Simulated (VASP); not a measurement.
VASP runs on Cu₄KAs₂ (space group R-3m) share one base input (PBEsol GGA, plane waves, VASP's PBE PAW potentials (set 64)) and change the settings named in each case.

KPOINTS:
```
kpoints
0
gamma
5 5 5
```

INCAR:
```
SYSTEM = K(Cu2As)2
PREC = Accurate
ENCUT = 300
EDIFF = 1E-6
NELM = 100
ALGO = Normal
LREAL = .FALSE.
LASPH = .TRUE.
ISMEAR = -1
SIGMA = 0.05
GGA = PS
LMAXMIX = 4
LWAVE = .FALSE.
LCHARG = .FALSE.
ISIF = 2
```

**POSCAR**
```
K(Cu2As)2
1.0
  2.0434350000   1.1797780000   8.6222530000
 -2.0434350000   1.1797780000   8.6222530000
  0.0000000000  -2.3595550000   8.6222530000
K Cu As
1 4 2
Direct
  0.0000000000   0.0000000000   0.0000000000
  0.8546770000   0.8546770000   0.8546770000
  0.1453230000   0.1453230000   0.1453230000
  0.5533930000   0.5533930000   0.5533930000
  0.4466070000   0.4466070000   0.4466070000
  0.7591870000   0.7591870000   0.7591870000
  0.2408130000   0.2408130000   0.2408130000
```

POTCAR, in this order: K_sv Cu As (PBE.64 set). Program: vasp_std.

```csv
change,E(σ→0) (eV/atom),pressure (GPa),−TS (eV)
base run,-4.2659,-2.36,-0.0168
"GGA removed, POTCAR K_sv Cu As (LDA.64 set)",-4.5791,-5.61,-0.0168
"GGA_COMPAT = .FALSE., LNONCOLLINEAR = .TRUE., LSORBIT = .TRUE., MAGMOM = 0.0 0.0 0.0 0.0 0.0 0.0 0.0 0.0 0.0 0.0 0.0 0.0 0.0 0.0 0.0 0.0 0.0 0.0 0.0 0.0 0.0, program vasp_ncl",-4.2730,-2.35,-0.0168
KPOINTS 1×1×1 Γ-centred mesh,-1.6001,26.57,-0.2384
```
 Energies of different potentials or functionals have different zeros.

The structure comes from a computed database's Cu4KAs2 entry; how it stands against other phases isn't given here. The cell was not relaxed at this level. The electron count is odd and the run is not spin-polarised, which forces a metal.
